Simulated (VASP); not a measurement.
Level of theory: PBEsol GGA, VASP's PBE PAW potentials (set 64) (plane waves; VASP).

VASP input:

### INCAR
```
ALGO  =  Normal
EDIFF  =  1E-7
ENCUT  =  400
GGA  =  PS
ISIF  =  2
ISMEAR  =  -5
LASPH  =  .TRUE.
LCHARG  =  .TRUE.
LMAXMIX  =  4
LORBIT  =  11
LREAL  =  .FALSE.
LWAVE  =  .FALSE.
NEDOS  =  601
NELM  =  100
PREC  =  Accurate
SYSTEM  =  Ru
```

File POSCAR:
```
Ru
1
    0.0000000000     1.8824446641     1.8824446641
    1.8824446641    -0.0000000000     1.8824446641
    1.8824446641     1.8824446641     0.0000000000
Ru
1
Direct
  0.0000000000   0.0000000000   0.0000000000
```

KPOINTS:
```
Automatic mesh
0
gamma
 19 19 19
0 0 0
```

POTCAR, in this order: Ru_pv (PBE.64 set). Program: vasp_std.

Output

File OSZICAR:
```
       N       E                     dE             d eps       ncg     rms          rms(c)
DAV:   1     0.831976183837E+02    0.83198E+02   -0.75885E+03  4891   0.111E+03
DAV:   2    -0.986894330591E+01   -0.93067E+02   -0.90138E+02  5046   0.317E+02
DAV:   3    -0.108316670086E+02   -0.96272E+00   -0.94767E+00  5734   0.359E+01
DAV:   4    -0.108349334410E+02   -0.32664E-02   -0.32656E-02  5358   0.227E+00
DAV:   5    -0.108349541261E+02   -0.20685E-04   -0.20785E-04  5708   0.163E-01    0.142E+01
DAV:   6    -0.101089340292E+02    0.72602E+00   -0.16249E+00  5344   0.166E+01    0.369E+00
DAV:   7    -0.100573701971E+02    0.51564E-01   -0.16577E-01  5521   0.446E+00    0.807E-01
DAV:   8    -0.100520178234E+02    0.53524E-02   -0.45147E-03  5209   0.103E+00    0.259E-01
DAV:   9    -0.100518105530E+02    0.20727E-03   -0.18794E-04  5599   0.191E-01    0.206E-02
DAV:  10    -0.100518196429E+02   -0.90899E-05   -0.40908E-06  5281   0.243E-02    0.372E-03
DAV:  11    -0.100518197557E+02   -0.11274E-06   -0.89290E-08  3780   0.418E-03    0.116E-03
DAV:  12    -0.100518195891E+02    0.16656E-06   -0.49229E-09  2678   0.866E-04    0.628E-05
DAV:  13    -0.100518195626E+02    0.26506E-07   -0.27012E-10  2591   0.212E-04
   1 F= -.10051820E+02 E0= -.10051820E+02  d E =0.000000E+00
```

### OUTCAR
```
------------------------ aborting loop because EDIFF is reached ----------------------------------------
  FORCE on cell =-STRESS in cart. coord.  units (eV):
  Direction    XX          YY          ZZ          XY          YZ          ZX
  --------------------------------------------------------------------------------------
  Total        0.0077867      0.0077867      0.0077867      0.0000000      0.0000000      0.0000000
  in kB        0.9351234      0.9351234      0.9351234      0.0000000      0.0000000      0.0000000
  external PRESSURE =       0.9351234 kB  Pullay stress =       0.0000000 kB
  volume of cell :       13.34
      direct lattice vectors                 reciprocal lattice vectors
     0.000000000  1.882444664  1.882444664    -0.265612057  0.265612057  0.265612057
     1.882444664  0.000000000  1.882444664     0.265612057 -0.265612057  0.265612057
     1.882444664  1.882444664  0.000000000     0.265612057  0.265612057 -0.265612057
 POSITION                                       TOTAL-FORCE (eV/Angst)
 -----------------------------------------------------------------------------------
      0.00000      0.00000      0.00000         0.000000      0.000000      0.000000
 -----------------------------------------------------------------------------------
    total drift:                                0.000000      0.000000      0.000000
  FREE ENERGIE OF THE ION-ELECTRON SYSTEM (eV)
  ---------------------------------------------------
  free  energy   TOTEN  =       -10.0518195626 eV

  energy  without entropy=      -10.0518195626  energy(sigma->0) =      -10.05181956

 total charge

# of ion       s       p       d       tot
------------------------------------------
    1        0.414   6.324   5.962  12.700
```
(Selected blocks of OUTCAR.)

For a metal the tetrahedron method with Blöchl corrections gives inexact stress and forces.

The structure comes from a measured Ru entry (Fm-3m) of the Crystallography Open Database, whose conditions weren't checked. It was relaxed first, which changed the volume by -5 %.
